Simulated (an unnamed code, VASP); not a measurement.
# Sn2Se3S in two plane-wave programs, part 2 of 2

Wanted: the spread between two codes on one cell, functional and k mesh. The cell is generated by rule, not measured, and may not be a known phase. The cell is taken from a series of runs on this material, whose earlier steps may have relaxed, scaled, displaced or heated it; both programs get it as it stands.

VASP 6.6.1 and the unnamed code.

So far: The structure; the unnamed code: single point, PBEsol, spin-orbit coupling.

## (3) VASP: single point, PBEsol, spin-orbit coupling

Level of this step: PBEsol, spin-orbit coupling; plane waves and PAW (Sn_d, Se, S); invented cell (VASP).

The same cell, functional, mesh and smearing now go to VASP, with its own data sets.

Lines of VASP's logs that name or quote its potential files are left out.

INCAR reads:

```
SYSTEM = Sn2Se3S
PREC = Accurate
ENCUT = 500
EDIFF = 1E-06
NELM = 200
ISMEAR = -1
SIGMA = 0.02
LREAL = .FALSE.
ALGO = Normal
GGA = PS
LNONCOLLINEAR = .TRUE.
MAGMOM = 0 0 0 0 0 0 0 0 0 0 0 0 0 0 0 0 0 0
NBANDS = 64
GGA_COMPAT = .FALSE.
LASPH = .TRUE.
LSORBIT = .TRUE.
LORBIT = 11
LWAVE = .FALSE.
LCHARG = .FALSE.
ISIF = 2
EFERMI = MIDGAP
KPAR = 2
```

POSCAR reads:

```
Sn2Se3S
1.0
    3.7300299615      0.0000000000      0.0000000000
   -1.8650149808      3.2303007035      0.0000000000
    0.0000000000      0.0000000000     12.4281198983
Sn Se S
2 3 1
Direct
    0.0000000000      0.0000000000      0.2376708463
    0.6666666667      0.3333333333      0.7726054625
    0.3333333333      0.6666666667      0.3669835274
    0.6666666667      0.3333333333      0.1089220232
    0.3333333333      0.6666666667      0.6440183924
    0.0000000000      0.0000000000      0.8891389907
```

KPOINTS reads:

```
Automatic mesh
0
Gamma
12 12 2
0 0 0
```

The projector-augmented-wave data sets are Sn_d, Se and S (PBE family, release 64).

The run is started by

```bash
> mpirun -np 2 vasp_ncl
```

Numbers of over 12 decimals in the logs are rounded to 6 here.

What it wrote:

```text
[banner, memory and clock lines left out]
running    2 mpi-ranks, on    1 nodes
 distrk:  each k-point on    1 cores,    2 groups
 distr:  one band on    1 cores,    1 groups

 POSCAR found type information on POSCAR SnSeS
 POSCAR found :  3 types and       6 ions
|                                                                             |
|               ----> ADVICE to this user running VASP <----                  |
|                                                                             |
|     You enforced a specific xc type in the INCAR file but a different       |
|     [... a line on the potential file left out ...]
|     I HOPE YOU KNOW WHAT YOU ARE DOING!                                     |
|                                                                             |

 LDA part: xc-table for (Slater+PW92), standard interpolation
 POSCAR, INCAR and KPOINTS ok, starting setup
 FFT: planning ... GRIDC
 FFT: planning ... GRID_SOFT
 FFT: planning ... GRID
 WAVECAR not read
 entering main loop
       N       E                     dE             d eps       ncg     rms          rms(c)
DAV:   1     0.593453572719E+03    0.59345E+03   -0.22201E+04  8432   0.189E+03
DAV:   2     0.877045857759E+02   -0.50575E+03   -0.48944E+03  8088   0.561E+02
DAV:   3    -0.189104029556E+02   -0.10661E+03   -0.10317E+03  9336   0.206E+02
DAV:   4    -0.269385949489E+02   -0.80282E+01   -0.79271E+01  9648   0.595E+01
DAV:   5    -0.271945721794E+02   -0.25598E+00   -0.25511E+00  9848   0.112E+01    0.904E+00
DAV:   6    -0.266308905913E+02    0.56368E+00   -0.98718E-01 10920   0.994E+00    0.568E+00
DAV:   7    -0.265732568386E+02    0.57634E-01   -0.53405E-01 10184   0.440E+00    0.170E+00
DAV:   8    -0.265679770671E+02    0.52798E-02   -0.42604E-02 10720   0.165E+00    0.804E-01
DAV:   9    -0.265661061372E+02    0.18709E-02   -0.14494E-02 10272   0.888E-01    0.186E-01
DAV:  10    -0.265660828519E+02    0.23285E-04   -0.13814E-03 10248   0.299E-01    0.993E-02
DAV:  11    -0.265661678336E+02   -0.84982E-04   -0.50423E-04 10240   0.117E-01    0.388E-02
DAV:  12    -0.265661880017E+02   -0.20168E-04   -0.58092E-05  9016   0.460E-02    0.207E-02
DAV:  13    -0.265661933876E+02   -0.53859E-05   -0.99786E-06  8632   0.173E-02    0.123E-02
DAV:  14    -0.265661968037E+02   -0.34160E-05   -0.37132E-06  7952   0.118E-02    0.509E-03
DAV:  15    -0.265661984460E+02   -0.16423E-05   -0.16357E-06  7376   0.740E-03    0.240E-03
DAV:  16    -0.265661987129E+02   -0.26696E-06   -0.49509E-07  5368   0.383E-03
   1 F= -.26566199E+02 E0= -.26566179E+02  d E =-.399634E-04  mag=    -0.0000    -0.0000    -0.0000
```

OUTCAR, selected parts (step 3):

```text
ion  position               nearest neighbor table
   1  0.000  0.000  0.238-   4 2.68   4 2.68   4 2.68   3 2.69   3 2.69   3 2.69
   2  0.667  0.333  0.773-   6 2.60   6 2.60   6 2.60   5 2.68   5 2.68   5 2.68
   3  0.333  0.667  0.367-   1 2.69   1 2.69   1 2.69
   4  0.667  0.333  0.109-   1 2.68   1 2.68   1 2.68
   5  0.333  0.667  0.644-   2 2.68   2 2.68   2 2.68
   6  0.000  0.000  0.889-   2 2.60   2 2.60   2 2.60

  LATTYP: Found a hexagonal cell.
 ALAT       =     3.7300299615
 C/A-ratio  =     3.3319088658

 Subroutine GETGRP returns: Found  6 space group operations
 (whereof  6 operations were pure point group operations)

The static configuration has the point symmetry C_3v.

 Found     62 irreducible k-points:

   k-points           NKPTS =     62   k-points in BZ     NKDIM =     62   number of bands    NBANDS=     64

   dimension x,y,z NGX =    28 NGY =   28 NGZ =   96
   dimension x,y,z NGXF=    56 NGYF=   56 NGZF=  192

   ENCUT  =  500.0 eV  36.75 Ry    6.06 a.u.   6.80  6.80 22.66*2*pi/ulx,y,z

   NELECT =      52.0000    total number of electrons

 k-points in reciprocal lattice and weights: Automatic mesh
   0.00000000  0.00000000  0.00000000       0.003
   0.08333333 -0.00000000  0.00000000       0.010
  -0.08333333  0.00000000  0.00000000       0.010
   0.16666667 -0.00000000  0.00000000       0.010
  -0.16666667  0.00000000  0.00000000       0.010
   0.25000000 -0.00000000  0.00000000       0.010
  -0.25000000  0.00000000  0.00000000       0.010
   0.33333333 -0.00000000  0.00000000       0.010
  -0.33333333  0.00000000  0.00000000       0.010
[...]
-0.33333333 -0.25000000  0.50000000       0.021
   0.33333333  0.33333333  0.50000000       0.007

 average (electrostatic) potential at core
       1-102.1021       2-102.3626       3 -52.9604       4 -52.9837       5 -53.0985
       6 -86.7417

 E-fermi :   4.5937

 k-point     1 :       0.0000    0.0000    0.0000
  band No.  band energies     occupation
    ...
     48       4.2038      1.00000
     49       4.2092      1.00000
     50       4.2092      1.00000
     51       4.4943      0.99310
     52       4.4943      0.99310
     53       5.4321      0.00000
     54       5.4321      0.00000
     55       6.9828      0.00000
     56       6.9828      0.00000
     57       7.2435      0.00000
    ...

 k-point     2 :       0.0833   -0.0000    0.0000
  band No.  band energies     occupation
    ...
     48       4.0516      1.00000
     49       4.1770      1.00000
     50       4.2252      1.00000
     51       4.4420      0.99949
     52       4.4451      0.99941
     53       5.9348      0.00000
     54       5.9757      0.00000
     55       7.0839      0.00000
     56       7.0918      0.00000
     57       7.6468      0.00000
    ...

 k-point     3 :      -0.0833    0.0000    0.0000
  band No.  band energies     occupation
    ...
     48       4.0516      1.00000
     49       4.1770      1.00000
     50       4.2252      1.00000
     51       4.4420      0.99949
     52       4.4451      0.99941
     53       5.9348      0.00000
     54       5.9757      0.00000
     55       7.0839      0.00000
     56       7.0918      0.00000
     57       7.6468      0.00000
    ...

  Total        1.9390506      1.9390506      2.2075235     -0.0000000      0.0000000      0.0000000
  in kB       20.7462217     20.7462217     23.6186576     -0.0000000      0.0000000      0.0000000
  external PRESSURE =      21.7037003 kB  Pullay stress =       0.0000000 kB

  energy-cutoff  :      500.00
  volume of cell :      149.75
      direct lattice vectors                 reciprocal lattice vectors
     3.730029962  0.000000000  0.000000000     0.268094361  0.154784352  0.000000000
    -1.865014981  3.230300704  0.000000000     0.000000000  0.309568703  0.000000000
     0.000000000  0.000000000 12.428119898     0.000000000  0.000000000  0.080462693

 POSITION                                       TOTAL-FORCE (eV/Angst)
 -----------------------------------------------------------------------------------
      0.00000      0.00000      2.95380         0.000000     -0.000000      0.018570
      1.86501      1.07677      9.60203        -0.000000      0.000000      0.009975
     -0.00000      2.15353      4.56092         0.000000     -0.000000      0.025139
      1.86501      1.07677      1.35370         0.000000     -0.000000     -0.018499
     -0.00000      2.15353      8.00394        -0.000000     -0.000000     -0.022508
      0.00000      0.00000     11.05033         0.000000      0.000000     -0.012677
 -----------------------------------------------------------------------------------
    total drift:                               -0.000000      0.000000      0.001117

  FREE ENERGIE OF THE ION-ELECTRON SYSTEM (eV)
  ---------------------------------------------------
  free  energy   TOTEN  =       -26.5661987129 eV

  energy  without entropy=      -26.5661587496  energy(sigma->0) =      -26.56617873

 Spin-Orbit-Coupling matrix elements
 Ion:    1  E_soc:     -0.0920253
 Ion:    2  E_soc:     -0.0895806
 Ion:    3  E_soc:     -0.0453935
 Ion:    4  E_soc:     -0.0454759
 Ion:    5  E_soc:     -0.0437394
 Ion:    6  E_soc:     -0.0027097

 total charge
# of ion       s       p       d       tot
------------------------------------------
    1        1.058   1.067  10.117  12.242
    2        1.042   1.046  10.125  12.214
    3        1.488   2.311   0.030   3.830
    4        1.489   2.308   0.032   3.829
    5        1.489   2.315   0.030   3.833
    6        1.362   2.301   0.000   3.663
--------------------------------------------------
tot          7.928  11.349  20.334  39.610

 magnetization (x)
# of ion       s       p       d       tot
------------------------------------------
    1       -0.000   0.000   0.000  -0.000
    2       -0.000   0.000   0.000  -0.000
    3        0.000   0.000   0.000   0.000
    4        0.000   0.000   0.000   0.000
    5        0.000   0.000   0.000   0.000
    6        0.000   0.000   0.000   0.000
--------------------------------------------------
tot         -0.000   0.000   0.000   0.000

 magnetization (y)
# of ion       s       p       d       tot
------------------------------------------
    1        0.000   0.000   0.000   0.000
    2        0.000   0.000   0.000   0.000
    3        0.000   0.000   0.000   0.000
    4        0.000   0.000   0.000   0.000
    5        0.000   0.000   0.000   0.000
    6        0.000   0.000   0.000   0.000
--------------------------------------------------
tot          0.000   0.000   0.000   0.000

 magnetization (z)
# of ion       s       p       d       tot
------------------------------------------
    1        0.000   0.000   0.000   0.000
    2        0.000   0.000   0.000   0.000
    3        0.000  -0.000   0.000  -0.000
    4        0.000   0.000   0.000   0.000
    5       -0.000   0.000   0.000  -0.000
    6        0.000  -0.000   0.000  -0.000
--------------------------------------------------
tot          0.000   0.000   0.000   0.000

[... 3 further parts left out ...]
```

The run ends at a pressure of 2.17 GPa, with forces up to 0.025 eV/Å.

## (4) Differences

Known differences besides the potentials themselves: spin-orbit coupling enters by fully relativistic files in the unnamed code and inside the spheres in VASP; the data sets hold 82 valence electrons in the unnamed code (on its PAW fully relativistic soft_1 files) and 52 in VASP; the cutoff is 420 eV in the unnamed code and 500 eV in VASP; the unnamed code makes its cores anew for this functional, VASP keeps those of its PBE data sets. Total energies have different zeros and are not compared.

Compared:

```
              quantity  unnamed  VASP  difference
        pressure (GPa)    2.06   2.17       -0.11
gap on the k mesh (eV)   0.188  0.191      -0.003
```

The largest component of a force difference here is 28 meV/Å. A gap on the mesh is an upper bound, since the band edges may lie between its points.

## (5) What came out

* difference in gap on the k mesh (single point, PBEsol, spin-orbit coupling): -0.0027 eV
* r.m.s. force difference (single point, PBEsol, spin-orbit coupling): 11 meV/Å

The r.m.s. force difference is 11 meV/Å (single point, PBEsol, spin-orbit coupling), at about the 12 meV/Å picked in this series as the mark of a large difference. The data sets hold unlike numbers of valence electrons (82 in the unnamed code and 52 in VASP), so part of the differences may come from the potentials. How closely two codes agree says nothing of how well the functional describes the real material.

[Lines on the potential files, build, host, timing and source positions are cut from VASP's logs without a mark.]

[Logs are printed without paths, hosts, clocks, repeated set-up lines and the standing remarks that a program may print on its own settings, such as how far it seeks lower states.]

[Hosts, paths, dates, database ids (printed as entryN), source tags and the programs' standing remarks are cut or masked in the printed files.]

[VASP runs that did not converge can be left out without a line of their own.]
